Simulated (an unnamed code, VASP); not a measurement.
# SiS2 in two plane-wave programs

Aim: how closely do two programs agree when they are given the same cell, functional and k mesh? The cell is generated by rule, not measured, and may not be a known phase. The cell is taken from a series of runs on this material, whose earlier steps may have relaxed, scaled, displaced or heated it; both programs get it as it stands.

Main program and level: unnamed code; plane waves, with VASP 6.6.1 beside it; PBEsol.

The structure was built from a prototype and need not be the compound's stable phase.

## 1. Set-up

Symmetry: Fm-3m, No. 225, cubic system. Conventional cell: a = 5.840 Å, b = 5.840 Å, c = 5.840 Å, α = 90.00°, β = 90.00°, γ = 90.00°. Nearest to Si lie 8 S at 2.53 Å. S has 4 Si at 2.53 Å nearest. Farther neighbours and most contacts between anions are not listed.

Coordinates:

```xyz
3
Lattice="0.0000 2.9201 2.9201 2.9201 0.0000 2.9201 2.9201 2.9201 0.0000" Properties=species:S:1:pos:R:3 pbc="T T T"
Si    0.0000    0.0000    0.0000
S     1.4601    1.4601    1.4601
S     4.3802    4.3802    4.3802
```

## 2. VASP: relaxation of cell and atoms, PBEsol

The relaxed volume is the usual yardstick between codes: in a stiff, nearly cubic crystal its relative difference is about their pressure difference at one cell divided by the bulk modulus.

Lines of VASP's logs that name or quote its potential files are left out.

Input file INCAR:

```
SYSTEM = SiS2
PREC = Accurate
ENCUT = 500
EDIFF = 1E-07
NELM = 120
ISMEAR = 1
SIGMA = 0.15
LREAL = .FALSE.
ALGO = Normal
GGA = PS
NBANDS = 14
LORBIT = 11
LWAVE = .FALSE.
LCHARG = .FALSE.
ISIF = 3
IBRION = 2
NSW = 80
EDIFFG = -0.005
LASPH = .TRUE.
GGA_COMPAT = .FALSE.
NELMIN = 4
KPAR = 2
```

Input file POSCAR:

```
SiS2
1.0
    0.0000000000      2.9201000000      2.9201000000
    2.9201000000      0.0000000000      2.9201000000
    2.9201000000      2.9201000000      0.0000000000
Si S
1 2
Direct
    0.0000000000      0.0000000000      0.0000000000
    0.2500000000      0.2500000000      0.2500000000
    0.7500001712      0.7500001712      0.7500001712
```

Input file KPOINTS:

```
Automatic mesh
0
Gamma
12 12 12
0 0 0
```

PAW data sets: Si and S (PBE family, release 64).

On the command line:

```sh
$ mpirun -np 2 vasp_std
```

Numbers of over 12 decimals in the logs are rounded to 6 here.

The log of the run:

```text
[banner, memory and clock lines left out]
running    2 mpi-ranks, on    1 nodes
 distrk:  each k-point on    1 cores,    2 groups
 distr:  one band on    1 cores,    1 groups

 POSCAR found type information on POSCAR SiS
 POSCAR found :  2 types and       3 ions
|                                                                             |
|               ----> ADVICE to this user running VASP <----                  |
|                                                                             |
|     You enforced a specific xc type in the INCAR file but a different       |
|     [... a line on the potential file left out ...]
|     I HOPE YOU KNOW WHAT YOU ARE DOING!                                     |
|                                                                             |

 LDA part: xc-table for (Slater+PW92), standard interpolation
 POSCAR, INCAR and KPOINTS ok, starting setup
 FFT: planning ... GRIDC
 FFT: planning ... GRID_SOFT
 FFT: planning ... GRID
 WAVECAR not read
 entering main loop
       N       E                     dE             d eps       ncg     rms          rms(c)
DAV:   1     0.531824839171E+02    0.53182E+02   -0.66380E+03  2016   0.939E+02
DAV:   2    -0.103173364328E+02   -0.63500E+02   -0.57782E+02  2736   0.158E+02
DAV:   3    -0.137359551515E+02   -0.34186E+01   -0.33567E+01  2646   0.383E+01
DAV:   4    -0.137767461817E+02   -0.40791E-01   -0.40737E-01  2468   0.503E+00
DAV:   5    -0.137774793529E+02   -0.73317E-03   -0.73310E-03  2690   0.647E-01    0.123E+01
DAV:   6    -0.136493574606E+02    0.12812E+00   -0.16369E-01  2400   0.227E+00    0.755E+00
DAV:   7    -0.136294501538E+02    0.19907E-01   -0.32885E-02  2622   0.109E+00    0.174E+00
DAV:   8    -0.136282707578E+02    0.11794E-02   -0.20628E-03  2488   0.304E-01    0.176E-01
DAV:   9    -0.136283503716E+02   -0.79614E-04   -0.15486E-04  2544   0.885E-02    0.688E-02
DAV:  10    -0.136283660255E+02   -0.15654E-04   -0.98379E-06  2448   0.206E-02    0.137E-02
DAV:  11    -0.136283679933E+02   -0.19678E-05   -0.18174E-06  2544   0.896E-03    0.749E-03
DAV:  12    -0.136283682767E+02   -0.28346E-06   -0.38480E-07  2512   0.379E-03    0.307E-03
DAV:  13    -0.136283682453E+02    0.31457E-07   -0.10135E-08  1620   0.696E-04
   1 F= -.13628368E+02 E0= -.13628101E+02  d E =-.136284E+02
 curvature:   0.00 expect dE= 0.000E+00 dE for cont linesearch  0.000E+00
 trial: gam= 0.00000 g(F)=  0.144E-39 g(S)=  0.302E-04 ort = 0.000E+00 (trialstep = 0.100E+01)
 search vector abs. value=  0.302E-04
 bond charge predicted
       N       E                     dE             d eps       ncg     rms          rms(c)
DAV:   1    -0.136284381850E+02   -0.69908E-04   -0.12868E-03  2166   0.216E-01    0.535E-02
DAV:   2    -0.136283906302E+02    0.47555E-04   -0.82013E-05  2286   0.591E-02    0.237E-02
DAV:   3    -0.136283818083E+02    0.88219E-05   -0.22506E-05  2382   0.269E-02    0.117E-02
DAV:   4    -0.136283801201E+02    0.16881E-05   -0.13781E-06  2404   0.776E-03    0.404E-03
DAV:   5    -0.136283797979E+02    0.32220E-06   -0.14795E-07  1508   0.260E-03    0.187E-03
DAV:   6    -0.136283795386E+02    0.25932E-06   -0.23362E-08  1188   0.119E-03    0.290E-04
DAV:   7    -0.136283795201E+02    0.18499E-07   -0.50265E-09  1134   0.550E-04
   2 F= -.13628380E+02 E0= -.13628104E+02  d E =-.112749E-04
 trial-energy change:   -0.000011  1 .order   -0.000012   -0.000030    0.000007
 step:   0.8109(harm=  0.8109)  dis= 0.00000  next Energy=   -13.628381 (dE=-0.123E-04)
 reached required accuracy - stopping structural energy minimisation
```

Parts of OUTCAR (step 2):

```text
ion  position               nearest neighbor table
   1  0.000  0.000  0.000-   3 2.53   2 2.53   2 2.53   2 2.53   2 2.53   3 2.53   3 2.53   3 2.53

  LATTYP: Found a face centered cubic cell.
 ALAT       =     5.8402000000

 Subroutine GETGRP returns: Found 48 space group operations
 (whereof 48 operations were pure point group operations)

The static configuration has the point symmetry O_h .

 Found     72 irreducible k-points:

   k-points           NKPTS =     72   k-points in BZ     NKDIM =     72   number of bands    NBANDS=     14

   dimension x,y,z NGX =    30 NGY =   30 NGZ =   30
   dimension x,y,z NGXF=    60 NGYF=   60 NGZF=   60

   ENCUT  =  500.0 eV  36.75 Ry    6.06 a.u.   7.53  7.53  7.53*2*pi/ulx,y,z

   NELECT =      16.0000    total number of electrons

 k-points in reciprocal lattice and weights: Automatic mesh
   0.00000000  0.00000000  0.00000000       0.001
   0.08333333  0.00000000  0.00000000       0.005
   0.16666667  0.00000000  0.00000000       0.005
   0.25000000  0.00000000  0.00000000       0.005
   0.33333333  0.00000000  0.00000000       0.005
   0.41666667  0.00000000  0.00000000       0.005
   0.50000000  0.00000000  0.00000000       0.002
   0.08333333  0.08333333  0.00000000       0.003
   0.16666667  0.08333333  0.00000000       0.014
[...]
-0.33333333  0.50000000  0.16666667       0.007
  -0.25000000  0.50000000  0.25000000       0.003

 average (electrostatic) potential at core
       1 -82.8232       2 -84.7161       3 -84.7161

 E-fermi :   7.4077

 k-point     1 :       0.0000    0.0000    0.0000
  band No.  band energies     occupation
    ...
      5       2.9721      2.00000
      6       5.1340      2.00000
      7       5.1340      2.00000
      8       5.1340      2.00000
      9       5.2483      2.00000
     10       9.0224     -0.00000
     11       9.0224     -0.00000
     12       9.0225     -0.00000
     13      12.2466      0.00000
     14      12.2466      0.00000

 k-point     2 :       0.0833    0.0000    0.0000
  band No.  band energies     occupation
    ...
      5       2.9401      2.00000
      6       4.2476      2.00000
      7       5.0879      2.00000
      8       5.0879      2.00000
      9       6.5007      2.00000
     10       9.0394     -0.00000
     11       9.0395     -0.00000
     12       9.0620     -0.00000
     13      12.5760      0.00000
     14      12.5760      0.00000

 k-point     3 :       0.1667    0.0000    0.0000
  band No.  band energies     occupation
    ...
      4       2.8675      2.00000
      5       2.8675      2.00000
      6       3.9376      2.00000
      7       4.9245      2.00000
      8       4.9245      2.00000
      9       7.7439     -0.00679
     10       9.2215     -0.00000
     11       9.2215     -0.00000
     12       9.4199     -0.00000
     13      13.4157      0.00000
    ...

  Total       -0.0058393     -0.0058393     -0.0058393     -0.0000000     -0.0000000      0.0000000
  in kB       -0.1876382     -0.1876382     -0.1876382     -0.0000000     -0.0000000      0.0000000
  external PRESSURE =      -0.1876382 kB  Pullay stress =       0.0000000 kB

  energy-cutoff  :      500.00
  volume of cell :       49.86
      direct lattice vectors                 reciprocal lattice vectors
    -0.000000000  2.921275785  2.921275785    -0.171158096  0.171158096  0.171158096
     2.921275785  0.000000000  2.921275785     0.171158096 -0.171158096  0.171158096
     2.921275785  2.921275785  0.000000000     0.171158096  0.171158096 -0.171158096

 POSITION                                       TOTAL-FORCE (eV/Angst)
 -----------------------------------------------------------------------------------
      2.92128      5.84255      2.92128         0.000000     -0.000000      0.000000
      1.46064      1.46064      1.46064        -0.000000     -0.000000     -0.000000
      4.38191      4.38191      4.38191         0.000000      0.000000      0.000000
 -----------------------------------------------------------------------------------
    total drift:                               -0.000536     -0.000536     -0.000536

  FREE ENERGIE OF THE ION-ELECTRON SYSTEM (eV)
  ---------------------------------------------------
  free  energy   TOTEN  =       -13.6283795201 eV

  energy  without entropy=      -13.6275534355  energy(sigma->0) =      -13.62810416

 reached required accuracy - stopping structural energy minimisation

 total charge
# of ion       s       p       d       tot
------------------------------------------
    1        0.812   0.600   0.000   1.411
    2        1.390   2.216   0.000   3.606
    3        1.390   2.216   0.000   3.606
--------------------------------------------------
tot          3.592   5.032   0.000   8.623

[... 3 further parts left out ...]
```

The run keeps the 48 symmetry operations of its start, so it cannot find a distortion of lower symmetry.

## 3. The unnamed code: relaxation of cell and atoms, PBEsol

The unnamed code runs on its default PAW (the set named soft_2) files.

The same cell, functional, mesh and smearing now go to the unnamed code, which takes its cutoff from its data sets.

Input file input.yaml:

```yaml
crystal:
  lattice:
    - [0.0, 2.9201004363, 2.9201004363]
    - [2.9201004363, 0.0, 2.9201004363]
    - [2.9201004363, 2.9201004363, 0.0]
  atoms:
    - { symbol: Si, position: [0.0, 0.0, 0.0] }
    - { symbol: S, position: [0.25, 0.25, 0.25] }
    - { symbol: S, position: [0.75, 0.75, 0.75] }
kpoints:
  mp_grid: { grid: [12, 12, 12] }
hamiltonian:
  xc: pbesol
scf:
  occupations: { method: methfessel_paxton, width: 0.15 }
output:
  forces: true
  stress: true
  eigenvalues: true
relax:
  adjacent_minimum: "off"
  f_tol: 0.001
  max_steps: 60
  cell: { stress_tol: 0.01 }
```

On the command line:

```sh
$ dft run input.yaml --threads 4 --pin off --max-ram 7168MiB --backend cpu --events-out ev --progress --plain --runs-dir out
```

The log of the run:

```text
Engine: dft, x86_64-unknown-linux-gnu
Pseudopotentials: kind: paw
Pseudopotential: Si, paw, valence charge 4, recommended cutoff 420 eV (normal), Si.paw
Pseudopotential: S, paw, valence charge 6, recommended cutoff 420 eV (normal), S.paw
Functional definition: PBEsol
  exchange = pbesol_x
  correlation = pbesol_c
Crystal: 3 atoms, lattice volume = 49.799 Å³
Basis set: ecut = 420 eV, 941 PW (Γ), exchange–correlation on 60×60×60 points (8 copies of the dense FFT grid, shifted against one another)
Bands: 12, of which v1, the nominal top of the filled ones, is band 8 counted from 1 (7 counted from 0)
Symmetry: 48 space group operations
Space group: Fm-3m (ITA 225), of the structure as read, at distance tolerance 3.7e-5 Å
k-points: 72 of 1728
Non-local potential: Si, projectors of the file, l = 0: 2, l = 1: 2, l = 2: 2
Non-local potential: S, projectors of the file, l = 0: 2, l = 1: 2, l = 2: 2
PAW form: soft (Blöchl's): semilocal exchange-correlation on the pseudo side does not see the compensation charge
PAW frozen core: Si, regenerated for the run's functional, and the local potential with it (the file was generated under x = pbe(κ = 0.804, μ = 0.219515), c = pbe(β = 0.066725))
PAW frozen core: S, regenerated for the run's functional, and the local potential with it (the file was generated under x = pbe(κ = 0.804, μ = 0.219515), c = pbe(β = 0.066725))
PAW one-centre angular grid: Si, 110 points (default); XC on 64 Gauss nodes
PAW one-centre angular grid: S, 110 points (default); XC on 64 Gauss nodes
Initial density: superposition of atomic densities (neutral atoms: chi_scale 0, normalization atom), corrected by the library's trained network
Initial wavefunctions: pseudopotential atomic-orbital guess
Functional: x = pbesol(κ = 0.804, μ = 0.123457), c = pbesol(β = 0.046)
SCF iter   1: F=—  HF=-2390.432632 eV  |F-HF|=—  |Δ(HF+E_count)|=         —  Δρ=5.95e-3  dr2=2.30e-2  ethr=1.77e-3  ⟨swp⟩=5.4  Hψ=5661  notcnv=0
preconditioner: auto → Kerker (q_TF=auto, 2.258 Å⁻¹)  [metal: Δε(μ)=0.012 eV  Ē_g=9.721 eV  σ=0.150 eV  W_gap=0.07  n_scr=14 (ndim 8)  ℏωp=21.0 eV  f_vac=0.002  D(μ)=2.00/eV (n_scr^D=14)]
SCF iter   2: F=—  HF=-2390.428014 eV  |F-HF|=—  |Δ(HF+E_count)|=   4.62e-3  S|Δr|=    0.00e0  Δρ=3.59e-3  dr2=9.20e-3  ethr=1.44e-4  ⟨swp⟩=1.0  Hψ=1443  notcnv=0
SCF iter   3: F=—  HF=-2390.425719 eV  |F-HF|=—  |Δ(HF+E_count)|=   2.29e-3  S|Δr|=    0.00e0  Δρ=6.08e-4  dr2=2.86e-4  ethr=5.75e-5  ⟨swp⟩=2.8  Hψ=1457  notcnv=0
SCF iter   4: F=—  HF=-2390.425807 eV  |F-HF|=—  |Δ(HF+E_count)|=   8.74e-5  S|Δr|=    0.00e0  Δρ=2.32e-4  dr2=5.10e-5  ethr=1.78e-6  ⟨swp⟩=2.4  Hψ=1301  notcnv=0
SCF iter   5: F=—  HF=-2390.425822 eV  |F-HF|=—  |Δ(HF+E_count)|=   1.51e-5  S|Δr|=    0.00e0  Δρ=5.76e-5  dr2=1.48e-6  ethr=3.18e-7  ⟨swp⟩=2.6  Hψ=1442  notcnv=0
SCF iter   6: F=-2390.425825 eV  HF=-2390.425825 eV  |F-HF|=7.35e-8  |Δ(HF+E_count)|=   3.15e-6  S|Δr|=    0.00e0  Δρ=9.62e-6  dr2=4.44e-8  ethr=6.25e-10  ⟨swp⟩=3.4  Hψ=3944  notcnv=0
SCF 1 converged in 6 iterations: F = -2390.425825 eV  dr2 = 4.44e-8
  greatest PAW one-centre occupation: 0.876 electrons in one spin orbital (limit 2), on the S atom at site 2 (counted from 0), in its partial waves of l = 0
relax step   1: F+E_penalty+E_count = -2390.42582503 eV  Δ(F+E_penalty+E_count) = +0.000e0 eV  max|allowed force component| = 3.084e-17 eV/Å  Δτ_max = 0.0000 Å  P = -0.002 GPa  Ω = 49.799 Å³  (6 SCF iters, dr2 threshold 1.00e-7 eV, accepted)
Initial density: handed on by an earlier stage of this run
Initial wavefunctions: pseudopotential atomic-orbital guess (no wavefunctions were taken with the density)
iter 1 solved again at ethr=2.52e-7 eV; its pass at ethr=3.10e-3 eV (dr2=4.04e-5 eV) is discarded
SCF iter   1: F=—  HF=-2390.425826 eV  |F-HF|=—  |Δ(HF+E_count)|=         —  Δρ=9.66e-6  dr2=4.58e-8  ethr=2.52e-7  ⟨swp⟩=3.1  Hψ=8289  notcnv=0
preconditioner: auto → Kerker (q_TF=auto, 2.258 Å⁻¹)  [metal: Δε(μ)=0.007 eV  Ē_g=9.748 eV  σ=0.150 eV  W_gap=0.04  n_scr=14 (ndim 8)  ℏωp=21.0 eV  f_vac=0.000  D(μ)=2.15/eV (n_scr^D=14)]
SCF iter   2: F=—  HF=-2390.425825 eV  |F-HF|=—  |Δ(HF+E_count)|=   8.41e-7  S|Δr|=    0.00e0  Δρ=6.12e-6  dr2=1.76e-8  ethr=2.86e-10  ⟨swp⟩=2.2  Hψ=1388  notcnv=0
SCF iter   3: F=—  HF=-2390.425825 eV  |F-HF|=—  |Δ(HF+E_count)|=   4.46e-8  S|Δr|=    0.00e0  Δρ=1.02e-6  dr2=7.93e-10  ethr=1.10e-10  ⟨swp⟩=2.2  Hψ=1411  notcnv=0
SCF iter   4: F=—  HF=-2390.425825 eV  |F-HF|=—  |Δ(HF+E_count)|=   1.46e-9  S|Δr|=    0.00e0  Δρ=3.57e-7  dr2=1.35e-10  ethr=4.96e-12  ⟨swp⟩=2.2  Hψ=1374  notcnv=0
SCF iter   5: F=—  HF=-2390.425825 eV  |F-HF|=—  |Δ(HF+E_count)|=  3.46e-11  S|Δr|=    0.00e0  Δρ=7.91e-8  dr2=5.32e-12  ethr=1.00e-12  ⟨swp⟩=2.5  Hψ=1387  notcnv=0
SCF iter   6: F=-2390.425825 eV  HF=-2390.425825 eV  |F-HF|=4.55e-13  |Δ(HF+E_count)|=  1.36e-12  S|Δr|=    0.00e0  Δρ=9.37e-9  dr2=4.39e-14  ethr=1.00e-12  ⟨swp⟩=5.0  Hψ=3388  notcnv=0
SCF 2 converged in 6 iterations: F = -2390.425825 eV  dr2 = 4.39e-14
relax step   2: F+E_penalty+E_count = -2390.42582505 eV  Δ(F+E_penalty+E_count) = -2.058e-8 eV  max|allowed force component| = 8.327e-17 eV/Å  Δτ_max = 0.0000 Å  P = -0.002 GPa  Ω = 49.799 Å³  stress off target by 2.20e-3 GPa  SCF on the basis re-selected at this cell (its energy is not comparable with the rows above)  (6 SCF iters)
basis re-selected at this cell: Δ(F+E_penalty+E_count) = -2.058e-8 eV, ΔP = +0.000 GPa vs the last step (what re-selecting the basis moved, of the pressure what is left beyond the Pulay correction that the steps carried, after the strain that the cell walked since its last selection, with what the two solves' SCF thresholds leave and, on support functions, any second-order correction that the steps lacked; it is no m [...]
SCF converged after 6 iterations
Stability not checked: this state was not tested for a lower state beside it, because cold or Methfessel-Paxton smearing, or corrected tetrahedra, fill the levels in a way that the test cannot read (fill_not_monotonic; see scf.lower_state_search)
Free energy (F): -2390.425825 eV
Harris-Foulkes:  -2390.425825 eV  (|F-HF|=4.55e-13)
Internal energy: -2390.425123 eV  (E = F + TS)
E sigma→0 (E₀):  -2390.425650 eV
Entropy (-TS):   -0.000702 eV (-0.234 meV/atom)
Fermi energy:    8.569182 eV
--- Per-component energies (eV) ---
  E_band       = 33.848354
  E_kinetic    = 254.139297
  E_local      = -180.288544  (includes V_loc(G=0)·N_el)
  E_nonlocal   = 82.621324
  E_hartree    = 55.654200
  E_xc         = -247.436938
  E_vxc        = -222.300481  (∫ρ·V_xc dr)
  E_paw        = -1666.237946  (= ΣΔE_a)
  E_vpaw       = -11.631656  (= ΣTr[D̂ρ^β])
  E_aug_tail   = 0.000010  (compensation charges beyond the density's cutoff)
  E_ewald      = -689.031986
  E_core_change = 0.155459  (= ΣΔE_core)
  E_smearing   = -0.000702  (= −TS)
  E_closure    = 0.000000  (closes the sum)
  Σ components = -2390.425825   (vs F -2390.425825, Δ=0.00e0)
--- Forces (eV/Å), atoms counted from 1 ---
  atom   1  Si    -0.00000000    -0.00000000    -0.00000000
  atom   2  S     -0.00000000     0.00000000     0.00000000
  atom   3  S      0.00000000     0.00000000    -0.00000000
  max |Σ_I F_I| component: 8.33e-17 eV/Å
--- Stress (GPa, compression-positive) ---
       -0.002203      -0.000000      -0.000000
       -0.000000      -0.002203      -0.000000
       -0.000000      -0.000000      -0.002203
  P = ⅓ Tr σ = -0.0022 GPa (-0.022 kbar)
--- Band table (eV; the first three rows and the last of 72) ---
  k-point 0: bands = [... 4 lower, 4.1302, 6.2931, 6.2931, 6.2931, 6.4135, 10.1726, 10.1726, 10.1726]
  k-point 1: bands = [... 4 lower, 4.0982, 5.4093, 6.2471, 6.2471, 7.6639, 10.1880, 10.1880, 10.2115]
  k-point 2: bands = [... 4 lower, 4.0255, 5.0988, 6.0838, 6.0838, 8.9090, 10.3675, 10.3675, 10.5676]
  k-point 71: bands = [... 4 lower, 4.7236, 4.7236, 8.5382, 8.9478, 9.4514, 11.0321, 13.9885, 13.9885]
--- Relaxed structure (1 steps of the walk, 1 accepted, 1 SCFs on fresh bases) ---
  F+E_penalty+E_count = -2390.42582505 eV   max|allowed force component| = 8.327e-17 eV/Å   (the final SCF, on the basis selected at the relaxed cell)
  cell:  # Å, volume = 49.7993 Å³
    - [0.0, 2.9201004363, 2.9201004363]
    - [2.9201004363, 0.0, 2.9201004363]
    - [2.9201004363, 2.9201004363, 0.0]
  atoms:
    - { symbol: Si, position: [0.0, 0.0, 0.0] }
    - { symbol: S, position: [0.25, 0.25, 0.25] }
    - { symbol: S, position: [0.750000, 0.750000, 0.750000] }
```

It took 0.68 s on 4 threads of AMD EPYC 9R45 (Zen 5), shared host; peak memory 0.43 GiB.

The column dr2 measures how far the density is from self-consistency, as an energy; F and HF (Harris–Foulkes) agree once it is small.

## 4. Side by side

Known differences besides the potentials themselves: the cutoff is 420 eV in the unnamed code and 500 eV in VASP; the unnamed code makes its cores anew for this functional, VASP keeps those of its PBE data sets; the unnamed code adds a Pulay correction to the stress that steers its cell, VASP none. Total energies have different zeros and are not compared.

Both answers:

```csv
quantity,unnamed code,VASP,difference
volume (Å³),49.80,49.86,-0.12 %
"edge a after relaxation, in the typed setting (Å)",4.130,4.131,-0.04 %
```

## 5. Summary of results

```
difference in volume (relaxation of cell and atoms, PBEsol) : -0.12 %
```

The difference in volume is -0.12 % (relaxation of cell and atoms, PBEsol), within the 1.2 % picked in this series as the mark of a large difference, as far as the stopping tolerances let one tell. 1 further pair of this series is not shown here. How closely two codes agree says nothing of how well the functional describes the real material.

[Lines on the potential files, build, host, timing and source positions are cut from VASP's logs without a mark.]

[Logs are printed without paths, hosts, clocks, repeated set-up lines and the standing remarks that a program may print on its own settings, such as how far it seeks lower states.]

[Hosts, paths, dates, database ids (printed as entryN), source tags and the programs' standing remarks are cut or masked in the printed files.]

[VASP runs that did not converge can be left out without a line of their own.]
